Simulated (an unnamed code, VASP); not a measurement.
**Hf16Pt21O30 (o-HfO2(111) on Pt(111), periodic, layer 11.0 A thick, 2 interface O taken out) in two plane-wave programs**

Aim: how closely do two programs agree when they are given the same cell, functional and k mesh? Of the first pair: The structure shown is the start of the unnamed-code relaxation below; VASP solves that cell, so the two are compared at the walk's first step.

Program: the unnamed code. Level of theory: plane waves, with VASP 6.6.1 beside it; PBE. Results are calculated unless marked as measured.

## 1. The starting structure

The cell holds 67 atoms: 21 Pt, 30 O and 16 Hf. Cell: a = 7.427 Å, b = 7.427 Å, c = 18.989 Å, α = 90.0°, β = 90.0°, γ = 60.0°. It derives from HfO2. O-HfO2(111) slab, 4 repeats (11.0 A between outer planes), strained in the plane by up to 3.7 % to a cell of 48 A^2 of Pt(111) (3 repeats); periodic, two interfaces; starting gap 1.9 A. Of 4 lateral registries the lowest after a short relaxation was kept. Relaxed with the MACE-MP-0b2 potential, the cell's length along the normal too. Then 2 of the 8 O of o-HfO2 next to Pt, drawn at random, were taken out, and the atoms relaxed again. Lattice constants are starting values near those of PBE. The structure's axis is c.

## 2. The unnamed code: relaxation, PBE

The unnamed code runs on its default PAW (the set named soft_2) files.

The two programs are compared at the cell with which this relaxation starts, whose forces are those of its first step.

File input.yaml:

```yaml
crystal:
  lattice:
    - [7.42719, 0.0, 0.0]
    - [3.71359, 6.43214, 0.0]
    - [0.0, 0.0, 18.98928]
  atoms:
    - { symbol: Pt, position: [0.71201, 0.40731, 0.97524] }
    - { symbol: Pt, position: [0.94922, 0.36413, 0.11489] }
    - { symbol: Pt, position: [0.77596, 0.5987, 0.24225] }
    - { symbol: Pt, position: [0.42787, 0.26793, 0.99583] }
    - { symbol: Pt, position: [0.66308, 0.22605, 0.11685] }
    - { symbol: Pt, position: [0.49453, 0.44966, 0.24135] }
    - { symbol: Pt, position: [0.1254, 0.12586, 0.99396] }
    - { symbol: Pt, position: [0.37935, 0.08203, 0.11388] }
    - { symbol: Pt, position: [0.19779, 0.3185, 0.24578] }
    - { symbol: Pt, position: [0.85207, 0.97944, 0.98544] }
    - { symbol: Pt, position: [0.08835, 0.93295, 0.11762] }
    - { symbol: Pt, position: [0.92502, 0.16939, 0.23607] }
    - { symbol: Pt, position: [0.57172, 0.82933, 0.98624] }
    - { symbol: Pt, position: [0.80157, 0.7988, 0.11801] }
    - { symbol: Pt, position: [0.622, 0.02806, 0.23736] }
    - { symbol: Pt, position: [0.27544, 0.70918, 0.98973] }
    - { symbol: Pt, position: [0.5265, 0.64589, 0.11306] }
    - { symbol: Pt, position: [0.35419, 0.87171, 0.23569] }
    - { symbol: Pt, position: [0.98416, 0.55339, 0.98855] }
    - { symbol: Pt, position: [0.23234, 0.50815, 0.11003] }
    - { symbol: Pt, position: [0.07327, 0.72896, 0.2396] }
    - { symbol: O, position: [0.62501, 0.02166, 0.34768] }
    - { symbol: O, position: [0.95902, 0.13561, 0.34532] }
    - { symbol: O, position: [0.43593, 0.61805, 0.37037] }
    - { symbol: Hf, position: [0.63515, 0.2816, 0.38301] }
    - { symbol: Hf, position: [0.61786, 0.76147, 0.38083] }
    - { symbol: Hf, position: [0.11483, 0.82676, 0.38741] }
    - { symbol: O, position: [0.96949, 0.64469, 0.39171] }
    - { symbol: Hf, position: [0.09446, 0.31997, 0.39263] }
    - { symbol: O, position: [0.29043, 0.99106, 0.41821] }
    - { symbol: O, position: [0.7847, 0.4477, 0.42546] }
    - { symbol: O, position: [0.36241, 0.32978, 0.43137] }
    - { symbol: O, position: [0.84737, 0.03402, 0.44985] }
    - { symbol: O, position: [0.22765, 0.73106, 0.49072] }
    - { symbol: O, position: [0.62778, 0.80394, 0.48867] }
    - { symbol: O, position: [0.0946, 0.30547, 0.50779] }
    - { symbol: Hf, position: [0.29485, 0.96234, 0.53076] }
    - { symbol: Hf, position: [0.28502, 0.45142, 0.53385] }
    - { symbol: Hf, position: [0.77414, 0.50651, 0.54304] }
    - { symbol: O, position: [0.61264, 0.34364, 0.53819] }
    - { symbol: Hf, position: [0.77527, 0.98474, 0.54635] }
    - { symbol: O, position: [0.94975, 0.67316, 0.57319] }
    - { symbol: O, position: [0.45254, 0.11869, 0.57532] }
    - { symbol: O, position: [0.0211, 0.02975, 0.58672] }
    - { symbol: O, position: [0.48914, 0.71787, 0.60002] }
    - { symbol: O, position: [0.90116, 0.41358, 0.64522] }
    - { symbol: O, position: [0.28478, 0.47801, 0.64976] }
    - { symbol: O, position: [0.76639, 0.98101, 0.66428] }
    - { symbol: Hf, position: [0.96032, 0.64457, 0.68972] }
    - { symbol: Hf, position: [0.95948, 0.13001, 0.6883] }
    - { symbol: Hf, position: [0.45445, 0.17293, 0.68614] }
    - { symbol: O, position: [0.27281, 0.04115, 0.69335] }
    - { symbol: Hf, position: [0.43207, 0.67021, 0.69956] }
    - { symbol: O, position: [0.62654, 0.34959, 0.72103] }
    - { symbol: O, position: [0.12134, 0.8116, 0.73245] }
    - { symbol: O, position: [0.66778, 0.71899, 0.73929] }
    - { symbol: O, position: [0.09424, 0.43958, 0.77136] }
    - { symbol: O, position: [0.55037, 0.10494, 0.78903] }
    - { symbol: O, position: [0.93146, 0.16871, 0.8154] }
    - { symbol: O, position: [0.43934, 0.63359, 0.82082] }
    - { symbol: Hf, position: [0.6118, 0.31786, 0.83439] }
    - { symbol: Hf, position: [0.61372, 0.82872, 0.83819] }
    - { symbol: Hf, position: [0.12691, 0.8589, 0.85948] }
    - { symbol: Hf, position: [0.11057, 0.31535, 0.86441] }
    - { symbol: O, position: [0.2983, 0.01379, 0.848] }
    - { symbol: O, position: [0.36594, 0.33356, 0.88747] }
    - { symbol: O, position: [0.89523, 0.80259, 0.84291] }
kpoints:
  mp_grid: { grid: [3, 3, 1] }
hamiltonian:
  xc: pbe
scf:
  occupations: { method: fermi_dirac, width: 0.1 }
output:
  forces: true
relax:
  f_tol: 0.04
  max_steps: 150
  cell: { fix: [a, b, alpha, beta, gamma] }
```

On the command line:

```bash
$ dft run input.yaml --threads 5 --pin off --max-ram 81920MiB --backend cuda --events-out ev --progress --plain --runs-dir out
```

Numbers of over 12 decimals in the logs are rounded to 6 here.

The log of the run:

```text
Engine: dft, x86_64-unknown-linux-gnu
Pseudopotentials: kind: paw
Pseudopotential: Pt, paw, valence charge 18, recommended cutoff 420 eV (normal), Pt.paw
Pseudopotential: O, paw, valence charge 6, recommended cutoff 420 eV (normal), O.paw
Pseudopotential: Hf, paw, valence charge 26, recommended cutoff 420 eV (normal), Hf.paw
Functional definition: PBE
  parameter kappa = 0.804
  parameter beta = 0.066725
  exchange = pbe_x(kappa = kappa, mu = beta*pi^2/3)
  correlation = pbe_c(beta = beta)
device memory: the entry about to start is reckoned to put 20.7 GiB on a device that reports 70.6 GiB free
GPU FFT provider: cuFFT
GPU libraries: cuBLAS 13.8.2, cuFFT 12.4.0, cuSOLVER 12.3.4
Crystal: 67 atoms, lattice volume = 907.170 Å³
Basis set: ecut = 420 eV, 17811 PW (Γ), exchange–correlation on 100×100×256 points (8 copies of the dense FFT grid, shifted against one another)
Bands: 585, of which v1, the nominal top of the filled ones, is band 487 counted from 1 (486 counted from 0)
Symmetry: 1 space group operations
Space group: P1 (ITA 1), of the structure as read, at distance tolerance 9.7e-5 Å
k-points: 5 of 9 (time reversal used)
Non-local potential: Pt, projectors of the file, l = 0: 3, l = 1: 2, l = 2: 2, l = 3: 1
Non-local potential: O, projectors of the file, l = 0: 2, l = 1: 2, l = 2: 1
Non-local potential: Hf, projectors of the file, l = 0: 3, l = 1: 2, l = 2: 2, l = 3: 3
PAW form: soft (Blöchl's): semilocal exchange-correlation on the pseudo side does not see the compensation charge
PAW one-centre angular grid: Pt, 590 points (default); XC on 64 Gauss nodes
PAW one-centre angular grid: O, 110 points (default); XC on 64 Gauss nodes
PAW one-centre angular grid: Hf, 590 points (default); XC on 64 Gauss nodes
Initial density: superposition of atomic densities (neutral atoms: chi_scale 0, normalization atom), corrected by the library's trained network
Initial wavefunctions: pseudopotential atomic-orbital guess
GPU buffer pool allocated for 320000 grid points (all kernels)
GPU transforms: local potential and band sums: pruned to the plane-wave sphere, on 50×50×125
Functional: x = pbe(κ = 0.804, μ = 0.219515), c = pbe(β = 0.066725)
SCF iter   1: F=—  HF=-531621.230165 eV  |F-HF|=—  |Δ(HF+E_count)|=         —  Δρ=9.42e-3  dr2=7.49e0  ethr=1.77e-3  ⟨swp⟩=5.0  Hψ=9030  notcnv=0  defer=212
preconditioner: auto → LDOS  [metal: Δε(μ)=0.013 eV  Ē_g=14.878 eV  σ=0.100 eV  W_gap=0.03  n_scr=310 (ndim 8)  ℏωp=34.3 eV  f_vac=0.024  D(μ)=28.13/eV (n_scr^D=212)  β→1.0]
SCF iter   2: F=—  HF=-531621.385345 eV  |F-HF|=—  |Δ(HF+E_count)|=   1.55e-1  Δρ=1.23e-2  dr2=5.11e0  ethr=7.69e-4  ⟨swp⟩=2.0  Hψ=3826  notcnv=0  defer=242
SCF iter   3: F=—  HF=-531620.719849 eV  |F-HF|=—  |Δ(HF+E_count)|=   6.65e-1  Δρ=4.37e-3  dr2=5.14e-1  ethr=5.24e-4  ⟨swp⟩=2.0  Hψ=3436  notcnv=0  defer=364
SCF iter   4: F=—  HF=-531620.666008 eV  |F-HF|=—  |Δ(HF+E_count)|=   5.38e-2  Δρ=2.60e-3  dr2=1.37e-1  ethr=5.28e-5  ⟨swp⟩=2.0  Hψ=3755  notcnv=0  defer=331
SCF iter   5: F=—  HF=-531620.653793 eV  |F-HF|=—  |Δ(HF+E_count)|=   1.22e-2  Δρ=8.38e-4  dr2=1.51e-2  ethr=1.40e-5  ⟨swp⟩=2.0  Hψ=4176  notcnv=0  defer=322
SCF iter   6: F=—  HF=-531620.659431 eV  |F-HF|=—  |Δ(HF+E_count)|=   5.64e-3  Δρ=5.36e-4  dr2=4.39e-3  ethr=1.55e-6  ⟨swp⟩=2.0  Hψ=4037  notcnv=0  defer=322
SCF iter   7: F=—  HF=-531620.648667 eV  |F-HF|=—  |Δ(HF+E_count)|=   1.08e-2  Δρ=2.07e-4  dr2=7.95e-4  ethr=4.50e-7  ⟨swp⟩=2.0  Hψ=4024  notcnv=0  defer=322
SCF iter   8: F=—  HF=-531620.647301 eV  |F-HF|=—  |Δ(HF+E_count)|=   1.37e-3  Δρ=1.13e-4  dr2=1.83e-4  ethr=8.16e-8  ⟨swp⟩=2.0  Hψ=3960  notcnv=0  defer=322
SCF iter   9: F=—  HF=-531620.647083 eV  |F-HF|=—  |Δ(HF+E_count)|=   2.18e-4  Δρ=5.15e-5  dr2=3.33e-5  ethr=1.88e-8  ⟨swp⟩=2.0  Hψ=4000  notcnv=0  defer=322
SCF iter  10: F=—  HF=-531620.652670 eV  |F-HF|=—  |Δ(HF+E_count)|=   5.59e-3  Δρ=2.47e-5  dr2=7.58e-6  ethr=3.42e-9  ⟨swp⟩=2.0  Hψ=4660  notcnv=0  defer=322
SCF iter  11: F=—  HF=-531620.652670 eV  |F-HF|=—  |Δ(HF+E_count)|=   3.81e-8  Δρ=1.43e-5  dr2=2.87e-6  ethr=7.79e-10  ⟨swp⟩=2.0  Hψ=4003  notcnv=0  defer=322
SCF iter  12: F=—  HF=-531620.652670 eV  |F-HF|=—  |Δ(HF+E_count)|=   4.31e-9  Δρ=7.41e-6  dr2=8.87e-7  ethr=2.95e-10  ⟨swp⟩=2.0  Hψ=3319  notcnv=0  defer=322
SCF iter  13: F=—  HF=-531620.652670 eV  |F-HF|=—  |Δ(HF+E_count)|=   7.28e-8  Δρ=3.70e-6  dr2=2.15e-7  ethr=9.11e-11  ⟨swp⟩=2.0  Hψ=4034  notcnv=0  defer=322
SCF iter  14: F=-531620.652670 eV  HF=-531620.652670 eV  |F-HF|=5.31e-8  |Δ(HF+E_count)|=   1.39e-8  Δρ=2.05e-6  dr2=6.31e-8  ethr=1.03e-11  ⟨swp⟩=3.0  Hψ=7261  notcnv=0
SCF 1 converged in 14 iterations: F = -531620.652670 eV  dr2 = 6.31e-8
  greatest PAW one-centre occupation: 1.000 electrons in one spin orbital (limit 2), on the Pt atom at site 11 (counted from 0), in its partial waves of l = 0
[...]
--- Relaxed structure (12 steps of the walk, 11 accepted, 2 SCFs on fresh bases) ---
  F+E_penalty+E_count = -531622.27242472 eV   max|allowed force component| = 2.051e-2 eV/Å   (the final SCF, on the basis selected at the relaxed cell)
  cell:  # Å, volume = 900.1794 Å³
    - [7.42719, 0, 0]
    - [3.71359, 6.43214, 0]
    - [0, 0, 18.842956]
  atoms:
    - { symbol: Pt, position: [0.728392, 0.447529, 0.965683] }
    - { symbol: Pt, position: [0.954759, 0.388809, 0.112531] }
    - { symbol: Pt, position: [0.767754, 0.619727, 0.240248] }
    - { symbol: Pt, position: [0.440679, 0.302806, 0.993989] }
    - { symbol: Pt, position: [0.670263, 0.250244, 0.114006] }
    - { symbol: Pt, position: [0.465907, 0.493800, 0.243337] }
    - { symbol: Pt, position: [0.147366, 0.156673, 0.994030] }
    - { symbol: Pt, position: [0.384512, 0.106264, 0.115641] }
    - { symbol: Pt, position: [0.191155, 0.340109, 0.248833] }
    - { symbol: Pt, position: [0.862025, 1.021430, 0.976045] }
    - { symbol: Pt, position: [0.097411, 0.956105, 0.112341] }
    - { symbol: Pt, position: [0.912754, 0.198372, 0.233314] }
    - { symbol: Pt, position: [0.581480, 0.867299, 0.990344] }
    - { symbol: Pt, position: [0.809867, 0.824157, 0.113978] }
    - { symbol: Pt, position: [0.620510, 0.046932, 0.237019] }
    - { symbol: Pt, position: [0.289505, 0.734319, 0.989811] }
    - { symbol: Pt, position: [0.533089, 0.670844, 0.112089] }
    - { symbol: Pt, position: [0.339829, 0.911884, 0.236122] }
    - { symbol: Pt, position: [1.003669, 0.590162, 0.994679] }
    - { symbol: Pt, position: [0.245643, 0.530515, 0.116381] }
    - { symbol: Pt, position: [0.051351, 0.765003, 0.236675] }
    - { symbol: O, position: [0.645402, 0.00336709, 0.346002] }
    - { symbol: O, position: [0.951916, 0.135087, 0.343494] }
    - { symbol: O, position: [0.434100, 0.595411, 0.357256] }
    - { symbol: Hf, position: [0.632665, 0.270970, 0.384240] }
    - { symbol: Hf, position: [0.614472, 0.756367, 0.380241] }
    - { symbol: Hf, position: [0.103386, 0.817616, 0.384857] }
    - { symbol: O, position: [0.974179, 0.627840, 0.394893] }
    - { symbol: Hf, position: [0.094119, 0.308185, 0.389926] }
    - { symbol: O, position: [0.290580, 0.974823, 0.416604] }
    - { symbol: O, position: [0.771517, 0.444092, 0.427012] }
    - { symbol: O, position: [0.369588, 0.305450, 0.432558] }
    - { symbol: O, position: [0.855876, 0.021314, 0.452929] }
    - { symbol: O, position: [0.249073, 0.702969, 0.488363] }
    - { symbol: O, position: [0.628310, 0.802335, 0.490658] }
    - { symbol: O, position: [0.091041, 0.294046, 0.508494] }
    - { symbol: Hf, position: [0.289586, 0.951183, 0.530413] }
    - { symbol: Hf, position: [0.278923, 0.439455, 0.534573] }
    - { symbol: Hf, position: [0.768602, 0.496235, 0.541290] }
    - { symbol: O, position: [0.614823, 0.323724, 0.542548] }
    - { symbol: Hf, position: [0.758066, 0.983594, 0.548533] }
    - { symbol: O, position: [0.944851, 0.661597, 0.575394] }
    - { symbol: O, position: [0.435879, 0.112803, 0.580919] }
    - { symbol: O, position: [0.028981, 0.00202576, 0.588114] }
    - { symbol: O, position: [0.494929, 0.703812, 0.599849] }
    - { symbol: O, position: [0.901463, 0.389415, 0.644140] }
    - { symbol: O, position: [0.288132, 0.476821, 0.646463] }
    - { symbol: O, position: [0.756870, 0.980509, 0.665163] }
    - { symbol: Hf, position: [0.955213, 0.630014, 0.688678] }
    - { symbol: Hf, position: [0.944557, 0.121360, 0.691642] }
    - { symbol: Hf, position: [0.431363, 0.174028, 0.695174] }
    - { symbol: O, position: [0.277999, 0.00389003, 0.698629] }
    - { symbol: Hf, position: [0.420105, 0.665706, 0.699910] }
    - { symbol: O, position: [0.607985, 0.347278, 0.726671] }
    - { symbol: O, position: [0.106329, 0.791584, 0.736540] }
    - { symbol: O, position: [0.681628, 0.690627, 0.739673] }
    - { symbol: O, position: [0.151906, 0.376531, 0.754681] }
    - { symbol: O, position: [0.583546, 0.068587, 0.797172] }
    - { symbol: O, position: [0.927719, 0.157008, 0.809083] }
    - { symbol: O, position: [0.433387, 0.641609, 0.821241] }
    - { symbol: Hf, position: [0.608592, 0.316145, 0.840511] }
    - { symbol: Hf, position: [0.600592, 0.814434, 0.844015] }
    - { symbol: Hf, position: [0.114390, 0.852398, 0.852104] }
    - { symbol: Hf, position: [0.089474, 0.343913, 0.858937] }
    - { symbol: O, position: [0.283012, 0.018699, 0.855788] }
    - { symbol: O, position: [0.340895, 0.362244, 0.884999] }
    - { symbol: O, position: [0.934043, 0.685536, 0.848994] }
```

Wall time 39 s (1 × NVIDIA H100 80GB HBM3 with 5 threads of AMD EPYC 7R13 (Zen 3), shared host); peak memory 1.4 GiB.

(Continued in part 2 of 2.)

[Lines on the potential files, build, host, timing and source positions are cut from VASP's logs without a mark.]

[Logs are printed without paths, hosts, clocks, repeated set-up lines and the standing remarks that a program may print on its own settings, such as how far it seeks lower states.]

[Hosts, paths, dates, database ids (printed as entryN), source tags and the programs' standing remarks are cut or masked in the printed files.]

[VASP runs that did not converge can be left out without a line of their own.]
